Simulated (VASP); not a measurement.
Computed results, one entry a study.

```cif
data_knbo3
_symmetry_space_group_name_H-M 'P 1'
_symmetry_Int_Tables_number 1
_cell_length_a 4.0200
_cell_length_b 4.0200
_cell_length_c 20.0100
_cell_angle_alpha 90.000
_cell_angle_beta 90.000
_cell_angle_gamma 90.000
_cell_volume 323.37
loop_
_atom_site_label
_atom_site_type_symbol
_atom_site_fract_x
_atom_site_fract_y
_atom_site_fract_z
_atom_site_occupancy
K1 K 0.00000 0.00000 0.44988 1
O2 O 0.50000 0.50000 0.45088 1
O3 O 0.00000 0.50000 0.55393 1
O4 O 0.50000 0.00000 0.55393 1
Nb5 Nb 0.50000 0.50000 0.54160 1
_calc_subject 'KNbO3 (001), KO below and NbO2 above, 1 units in VASP'
_calc_method 'PBEsol; plane waves and PAW (K_pv, O, Nb_pv) (and 1 further level or step)'
_calc_program 'VASP 6.6.1'
_calc_settings_of_one_run 'PAW datasets (K_pv, O, Nb_pv), PAW release PBE 64, 8×8×1 k-mesh, ENCUT 400 eV, ISMEAR -1, SIGMA 0.03 eV'
_calc_notes 'Values taken over the cell’s volume include its vacuum. Semilocal band edges put the ionisation potential too low and the gap too small. The cell in the plane was kept as given and was not relaxed here.'
_calc_ionisation_potential_of_the_clean_slab '5.70 eV'
_calc_polarisability_per_area_of_the_slab_or_monolayer '0.271 Å'
```

Measured cost of this study's runs, whether or not they are used above (VASP, PBEsol, KNbO3, 5 atoms, k-mesh 8×8×1), all on 2 MPI ranks of Intel Xeon Platinum 8259CL at 2.50GHz (Skylake/Cascade Lake), shared host:

| run | cutoff | runs | wall time |
| --- | --- | --- | --- |
| relaxation of atoms | 400 eV | 1 | 2.8 min |
| SCF, bands and DOS | 400 eV | 1 | 1.9 min |
| SCF | 400 eV | 2 | 50 s each |
| SCF (altered settings) | 300 eV | 1 | 28 s |

[Lines on the potential files, build, host, timing and source positions are cut from VASP's logs without a mark.]

[Logs are printed without paths, hosts, clocks, repeated set-up lines and the standing remarks that a program may print on its own settings, such as how far it seeks lower states.]

[Hosts, paths, dates, database ids (printed as entryN), source tags and the programs' standing remarks are cut or masked in the printed files.]

[Runs that stopped without an error message from VASP are left out.]

[In band tables of VASP the shares of atoms and orbitals are scaled to a sum of 1 inside the atoms' spheres.]
